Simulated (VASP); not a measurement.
# Al11H3CO16 in VASP: single point with PBE+D3(BJ)

Aim: the single point of Al11H3CO16 with PBE+D3(BJ).

Program: VASP 6.6.1. These are calculated values, not measurements. Logs are shortened: lines on timing, memory, paths and dates and some standing lists are left out, and cuts for length are marked.

## (1) The slab as given

The cell holds a slab with vacuum, 93 atoms: a = 9.518 Å, b = 9.518 Å, c = 23.672 Å, α = 90.00°, β = 90.00°, γ = 120.00°.

The cell was built by a generator and needn't be a form met in nature.

## (2) Single point, PBE+D3(BJ)

INCAR

```
SYSTEM = Al11H3CO16
  PREC = Accurate
  ENCUT = 400
  EDIFF = 1E-6
  ISMEAR = 0
  SIGMA = 0.05
  LREAL = Auto
  LASPH = .True.
  NELM = 80
  ALGO = Fast
  ISIF = 2
  LWAVE = .False.
  LCHARG = .False.
  GGA = PE
  IVDW = 12
  ISYM = 0
  LUSENCCL = .False.
```

KPOINTS

```
Automatic mesh
0
Gamma
  1 1 1
  0 0 0
```

POSCAR

```
Al11H3CO16
1.0
    9.5180000000      0.0000000000      0.0000000000
   -4.7590000000      8.2428297932      0.0000000000
    0.0000000000      0.0000000000     23.6715122133
Al O C H
33 48 3 9
Direct
    0.0000000000      0.0000000000      0.1970793680
    0.3333333333      0.1666666667      0.3800137447
    0.3333333333      0.1666666667      0.2678822892
    0.1666666667      0.3333333333      0.4508166659
    0.0000000000      0.0000000000      0.3593494775
    0.3333333333      0.1666666667      0.1056121796
    0.1666666667      0.3333333333      0.1764151008
    0.1666666667      0.3333333333      0.2885465564
    0.0000000000      0.5000000000      0.1970793680
    0.3333333333      0.6666666667      0.3800137447
    0.3333333333      0.6666666667      0.2678822892
    0.1666666667      0.8333333333      0.4508166659
    0.0000000000      0.5000000000      0.3593494775
    0.3333333333      0.6666666667      0.1056121796
    0.1666666667      0.8333333333      0.1764151008
    0.1666666667      0.8333333333      0.2885465564
    0.5000000000      0.0000000000      0.1970793680
    0.8333333333      0.1666666667      0.3800137447
    0.8333333333      0.1666666667      0.2678822892
    0.6666666667      0.3333333333      0.4508166659
    0.5000000000      0.0000000000      0.3593494775
    0.8333333333      0.1666666667      0.1056121796
    0.6666666667      0.3333333333      0.1764151008
    0.6666666667      0.3333333333      0.2885465564
    0.5000000000      0.5000000000      0.1970793680
    0.8333333333      0.6666666667      0.3800137447
    0.8333333333      0.6666666667      0.2678822892
    0.6666666667      0.8333333333      0.4508166659
    0.5000000000      0.5000000000      0.3593494775
    0.8333333333      0.6666666667      0.1056121796
    0.6666666667      0.8333333333      0.1764151008
    0.6666666667      0.8333333333      0.2885465564
    0.6531200000      0.6531200000      0.4952199927
    0.1531200000      0.0000000000      0.1410136402
    0.0000000000      0.1531200000      0.1410136402
    0.3468800000      0.3468800000      0.1410136402
    0.4864533333      0.1666666667      0.3239480170
    0.3333333333      0.3197866667      0.3239480170
    0.1802133333      0.0135466667      0.3239480170
    0.3468800000      0.0000000000      0.4154152053
    0.0000000000      0.3468800000      0.4154152053
    0.1531200000      0.1531200000      0.4154152053
    0.0135466667      0.3333333333      0.2324808286
    0.1666666667      0.1802133333      0.2324808286
    0.3197866667      0.4864533333      0.2324808286
    0.1531200000      0.5000000000      0.1410136402
    0.0000000000      0.6531200000      0.1410136402
    0.3468800000      0.8468800000      0.1410136402
    0.4864533333      0.6666666667      0.3239480170
    0.3333333333      0.8197866667      0.3239480170
    0.1802133333      0.5135466667      0.3239480170
    0.3468800000      0.5000000000      0.4154152053
    0.0000000000      0.8468800000      0.4154152053
    0.1531200000      0.6531200000      0.4154152053
    0.0135466667      0.8333333333      0.2324808286
    0.1666666667      0.6802133333      0.2324808286
    0.3197866667      0.9864533333      0.2324808286
    0.6531200000      0.0000000000      0.1410136402
    0.5000000000      0.1531200000      0.1410136402
    0.8468800000      0.3468800000      0.1410136402
    0.9864533333      0.1666666667      0.3239480170
    0.8333333333      0.3197866667      0.3239480170
    0.6802133333      0.0135466667      0.3239480170
    0.8468800000      0.0000000000      0.4154152053
    0.5000000000      0.3468800000      0.4154152053
    0.6531200000      0.1531200000      0.4154152053
    0.5135466667      0.3333333333      0.2324808286
    0.6666666667      0.1802133333      0.2324808286
    0.8197866667      0.4864533333      0.2324808286
    0.6531200000      0.5000000000      0.1410136402
    0.5000000000      0.6531200000      0.1410136402
    0.8468800000      0.8468800000      0.1410136402
    0.9864533333      0.6666666667      0.3239480170
    0.8333333333      0.8197866667      0.3239480170
    0.6802133333      0.5135466667      0.3239480170
    0.8468800000      0.5000000000      0.4154152053
    0.5000000000      0.8468800000      0.4154152053
    0.6531200000      0.6531200000      0.4154152053
    0.5135466667      0.8333333333      0.2324808286
    0.6666666667      0.6802133333      0.2324808286
    0.8197866667      0.9864533333      0.2324808286
    0.6666666667      0.8333333333      0.5340390635
    0.8704478446      0.7699926951      0.5316672945
    0.4358161422      0.5361722284      0.5316658507
    0.7384177332      0.9565552149      0.5492775540
    0.5434450081      0.7818622615      0.5492776436
    0.7181377431      0.7615823338      0.5492776419
    0.9670669092      0.8125532045      0.4998658933
    0.8911831063      0.8773867976      0.5555593431
    0.8921189131      0.6945921070      0.5614426518
    0.4089513165      0.6144727013      0.5580687686
    0.4197894428      0.4363257572      0.5590595672
    0.3396282030      0.4828178435      0.4996868393
```

Potentials or basis: VASP PAW PBE potentials, release 64 (Al, O, C, H).

Launch:

```bash
$ cat potpaw_PBE.64/Al/POTCAR potpaw_PBE.64/O/POTCAR potpaw_PBE.64/C/POTCAR potpaw_PBE.64/H/POTCAR > POTCAR
$ mpirun -np 1 vasp_gam > vasp.out
```

OUTCAR:

```text
SYSTEM = Al11H3CO16
   PREC = Accurate
   ENCUT = 400
   EDIFF = 1E-6
   ISMEAR = 0
   LREAL = Auto
   LASPH = .True.
   NELM = 80
   ISIF = 2
   GGA = PE
   IVDW = 12
   ISYM = 0
 IVDW          = 12

 ion  position               nearest neighbor table
   1  0.000  0.000  0.197-  81 1.85  44 1.85  55 1.85  72 1.97  35 1.97  34 1.97   7 2.79  31 2.79
                            15 2.79  27 3.22   3 3.22  19 3.22
   2  0.333  0.167  0.380-  42 1.85  65 1.85  40 1.85  38 1.97  39 1.97  37 1.97   3 2.65  29 2.79
                             5 2.79  21 2.79   4 3.22  12 3.22  20 3.22
   3  0.333  0.167  0.268-  44 1.85  67 1.85  57 1.85  38 1.97  39 1.97  37 1.97   2 2.65   8 2.79
                            16 2.79  24 2.79  25 3.22   1 3.22  17 3.22
   4  0.167  0.333  0.451-  42 1.85  52 1.85  41 1.85  93 1.93   2 3.22  10 3.22  18 3.22
   5  0.000  0.000  0.359-  39 1.85  74 1.85  61 1.85  42 1.97  53 1.97  64 1.97  26 2.79   2 2.79
                            18 2.79   8 3.22  32 3.22  16 3.22
   6  0.333  0.167  0.106-  36 1.85  34 1.85  59 1.85   7 3.22  15 3.22  23 3.22
   7  0.167  0.333  0.176-  36 1.85  35 1.85  46 1.85  44 1.97  45 1.97  43 1.97   8 2.65   1 2.79
                            25 2.79   9 2.79   6 3.22  14 3.22  22 3.22
   8  0.167  0.333  0.289-  38 1.85  61 1.85  51 1.85  44 1.97  45 1.97  43 1.97   7 2.65   3 2.79
                            11 2.79  19 2.79   5 3.22  29 3.22  13 3.22
   9  0.000  0.500  0.197-  69 1.85  56 1.85  43 1.85  60 1.97  47 1.97  46 1.97  15 2.79  23 2.79
                             7 2.79  19 3.22  11 3.22  27 3.22
  10  0.333  0.667  0.380-  54 1.85  77 1.85  52 1.85  50 1.97  51 1.97  49 1.97  11 2.65  21 2.79
                            13 2.79  29 2.79  12 3.22   4 3.22  28 3.22
  11  0.333  0.667  0.268-  56 1.85  79 1.85  45 1.85  50 1.97  51 1.97  49 1.97  10 2.65  16 2.79
                             8 2.79  32 2.79  17 3.22   9 3.22  25 3.22
  12  0.167  0.833  0.451-  54 1.85  40 1.85  53 1.85  10 3.22   2 3.22  26 3.22
  13  0.000  0.500  0.359-  51 1.85  62 1.85  73 1.85  41 1.97  54 1.97  76 1.97  18 2.79  10 2.79
                            26 2.79  16 3.22  24 3.22   8 3.22
  14  0.333  0.667  0.106-  48 1.85  46 1.85  71 1.85  15 3.22   7 3.22  31 3.22
  15  0.167  0.833  0.176-  48 1.85  47 1.85  34 1.85  56 1.97  57 1.97  55 1.97  16 2.65   9 2.79
                            17 2.79   1 2.79  14 3.22   6 3.22  30 3.22
  16  0.167  0.833  0.289-  50 1.85  73 1.85  39 1.85  56 1.97  57 1.97  55 1.97  15 2.65  11 2.79
                             3 2.79  27 2.79  13 3.22  21 3.22   5 3.22
  17  0.500  0.000  0.197-  57 1.85  68 1.85  79 1.85  48 1.97  59 1.97  58 1.97  23 2.79  15 2.79
                            31 2.79  11 3.22  19 3.22   3 3.22
  18  0.833  0.167  0.380-  66 1.85  41 1.85  64 1.85  62 1.97  63 1.97  61 1.97  19 2.65  13 2.79
                            21 2.79   5 2.79  20 3.22  28 3.22   4 3.22
  19  0.833  0.167  0.268-  68 1.85  43 1.85  81 1.85  62 1.97  63 1.97  61 1.97  18 2.65  24 2.79
                            32 2.79   8 2.79   9 3.22  17 3.22   1 3.22
  20  0.667  0.333  0.451-  66 1.85  76 1.85  65 1.85  18 3.22  26 3.22   2 3.22  33 3.28
  21  0.500  0.000  0.359-  63 1.85  50 1.85  37 1.85  66 1.97  77 1.97  40 1.97  10 2.79  18 2.79
                             2 2.79  24 3.22  16 3.22  32 3.22
  22  0.833  0.167  0.106-  60 1.85  58 1.85  35 1.85  23 3.22  31 3.22   7 3.22
[... 361 lines left out ...]
   LORBIT       =      0    0 simple, 1 ext, 2 COOP (PROOUT), +10 PAW based schemes
   GGA     = PE    functional components
   LHFCALC =     F    Hartree Fock is set to
   AEXX    =    0.0000 exact exchange contribution
   IVDW    =    12    specifies the selected vdW correction
   LEPSILON=     F    determine dielectric tensor
   LRPA    =     F    only Hartree local field effects (RPA)
 non-spin polarized calculation
 RMM-DIIS sequential band-by-band and
 Gauss-broadening in eV      SIGMA  =   0.05
  energy-cutoff  :      400.00
  volume of cell :     1857.15
 maximum number of plane-waves:     16839
 NGX is ok and might be reduce to    64
   NGX = 31   NGY = 31   NGZ = 77

 number of electron     407.9999984 magnetization

 Free energy of the ion-electron system (eV)
  ---------------------------------------------------
  ext. energy  EPLUGINS =         0.00000000
  ---------------------------------------------------
  free energy    TOTEN  =      -623.95537085 eV

  energy without entropy =     -623.94288606  energy(sigma->0) =     -623.94912846

 E-fermi :   0.7576     XC(G=0):  -5.5831

 val. band max:        0.6918661909   @ k =   0.0000   0.0000   0.0000
 cond. band min:       0.8199758663   @ k =   0.0000   0.0000   0.0000
 fundamental gap:      0.1281096754
 Fermi energy:         0.7575818561

 k-point     1 :       0.0000    0.0000    0.0000
  band No.  band energies     occupation
      1     -19.2939      2.00000
      2     -18.9464      2.00000
      3     -18.2052      2.00000
      4     -18.2021      2.00000
      5     -18.1510      2.00000
      6     -18.0991      2.00000
[... 208 lines left out ...]
    215       4.1441      0.00000
    216       4.4906      0.00000
 [bands above 216 left out]

------------------------ aborting loop because EDIFF is reached ----------------------------------------

 Edisp (eV)  -15.31182

 E8    (eV) :    -5.8788

  FORCE on cell =-STRESS in cart. coord.  units (eV):
  Direction    XX          YY          ZZ          XY          YZ          ZX
  --------------------------------------------------------------------------------------
  -------------------------------------------------------------------------------------
  Total      -7.59643    -5.01269   -73.32404    -6.70395    -6.38967     3.48487
  in kB      -6.55348    -4.32447   -63.25705    -5.78353    -5.51240     3.00642
  external pressure =      -24.71 kB  Pullay stress =        0.00 kB

 VOLUME and BASIS-vectors are now :
 -----------------------------------------------------------------------------
  energy-cutoff  :      400.00
  volume of cell :     1857.15
      direct lattice vectors                 reciprocal lattice vectors
     9.518000000  0.000000000  0.000000000     0.105064089  0.060658780 -0.000000000
    -4.759000000  8.242829793  0.000000000     0.000000000  0.121317560  0.000000000
     0.000000000  0.000000000 23.671512213     0.000000000 -0.000000000  0.042244872

 POSITION                                       TOTAL-FORCE (eV/Angst)
 -----------------------------------------------------------------------------------
      0.00000      0.00000      4.66517        -0.003845      0.015454     -2.028180
      2.37950      1.37380      8.99550        -0.250603     -0.338564      0.619767
      2.37950      1.37380      6.34118        -0.068203     -0.050729     -0.095921
      0.00000      2.74761     10.67151        -0.306149     -0.446673     -6.532145
      0.00000      0.00000      8.50635        -0.268901      0.096325      2.258474
      2.37950      1.37380      2.50000        -0.000129     -0.001142      6.541727
[... 85 lines left out ...]
      1.91908      3.59656     13.23379         0.121789     -0.316390      0.251746
      0.93485      3.97979     11.82834         0.196092      0.301641     -0.204489
 -----------------------------------------------------------------------------------
    total drift:                               -0.000308     -0.000491     -0.010855

  FREE ENERGIE OF THE ION-ELECTRON SYSTEM (eV)
  ---------------------------------------------------
  free  energy   TOTEN  =      -639.2671864406 eV

  energy  without entropy=     -639.2547016507  energy(sigma->0) =     -639.26094405
```

It took 5.3 min on 1 × NVIDIA H100 80GB with 1 thread of AMD EPYC 7R13 (Zen 3), shared host; peak memory 1.9 GiB.

Results:

```yaml
Free_energy: -639.2672 eV
Largest_force: 14.852 eV/Å
Band_gap_on_the_k_mesh: 0.13 eV, direct
Dispersion_energy_per_atom: -0.165 eV
```

Forces on the atoms (eV/Å):
```
Al   -0.004   0.015  -2.028
Al   -0.251  -0.339   0.620
Al   -0.068  -0.051  -0.096
Al   -0.306  -0.447  -6.532
Al   -0.269   0.096   2.258
Al    0.000  -0.001   6.542
Al   -0.007  -0.005  -0.766
Al   -0.094  -0.030   0.114
Al    0.032   0.003  -2.031
Al   -0.042   0.262   0.783
Al   -0.084   0.022  -0.031
Al    0.259  -0.064  -6.334
Al    0.344   0.056   1.889
Al   -0.002   0.003   6.539
Al    0.011  -0.002  -0.770
Al    0.097   0.027   0.107
Al    0.002  -0.013  -2.024
Al    0.297  -0.405   0.848
Al    0.057  -0.073  -0.012
Al    0.545  -0.774  -6.180
Al    0.205  -0.429   2.174
Al    0.002   0.002   6.543
Al    0.005  -0.014  -0.799
Al    0.081  -0.124  -0.071
Al   -0.024   0.000  -2.062
Al    1.511   0.462  -0.483
Al    0.078   0.095  -0.210
Al   -4.762   9.680 -10.207
Al   -0.948  -0.806   0.944
Al    0.001   0.002   6.541
Al   -0.009   0.016  -0.778
Al   -0.102   0.150   0.000
Al    3.361  -9.102   0.999
O     1.894   0.599  -1.448
O    -1.470   1.341  -1.451
O    -0.424  -1.941  -1.446
O     0.088  -0.001  -0.017
O     0.227   0.168  -0.080
O    -0.120   0.021  -0.171
O    -1.952  -0.492   1.450
O     1.419  -1.249   1.453
O     0.538   2.031   1.525
O    -0.123   0.152   0.090
O    -0.046  -0.145   0.105
O     0.191   0.023   0.119
O     1.896   0.603  -1.453
O    -1.471   1.338  -1.448
O    -0.425  -1.946  -1.451
O     0.470  -0.184   0.021
O    -0.061   0.121  -0.284
O    -0.168  -0.014  -0.181
O    -1.395  -0.281   0.509
O     1.132  -1.472   0.771
O     0.328   1.897   1.455
O    -0.120   0.116   0.140
O    -0.098  -0.163   0.082
O     0.170   0.047   0.111
O     1.893   0.601  -1.450
O    -1.468   1.345  -1.445
O    -0.429  -1.941  -1.443
O     0.139   0.012  -0.284
O    -0.046   0.264  -0.049
O    -0.174   0.054  -0.269
O    -1.585  -0.691   0.915
O     1.548  -0.653   1.552
O     0.272   2.154   1.419
O    -0.077   0.153   0.170
O    -0.085  -0.124   0.123
O     0.113   0.024   0.185
O     1.894   0.601  -1.439
O    -1.462   1.340  -1.444
O    -0.428  -1.947  -1.447
O    -0.026  -0.243  -0.084
O    -0.052  -0.222   0.057
O    -0.353   0.156   0.339
O    -2.414  -0.383   1.633
O     1.376  -1.584   0.994
O     0.497   1.545   3.383
O    -0.083   0.117   0.108
O    -0.039  -0.181   0.161
O     0.184  -0.011   0.103
C    -4.505   1.362   0.714
C     4.586  -0.880   0.344
C     0.165  -1.763   1.004
H     0.487   0.512  -0.292
H    -0.644   1.190  -0.059
H    -1.406   0.968   2.913
H     0.159   0.012  -0.457
H     1.033   0.101  -0.200
H     0.338  -0.220   0.303
H    -0.117  -0.436   0.008
H     0.122  -0.316   0.252
H     0.196   0.302  -0.204
```

Caveat: the cutoff is under 1.25 times the usual one of these potentials, so pressure, stress and relaxed cells hold a basis-set (Pulay) error. PBE gaps usually lie below the measured ones, often by a third to a half.
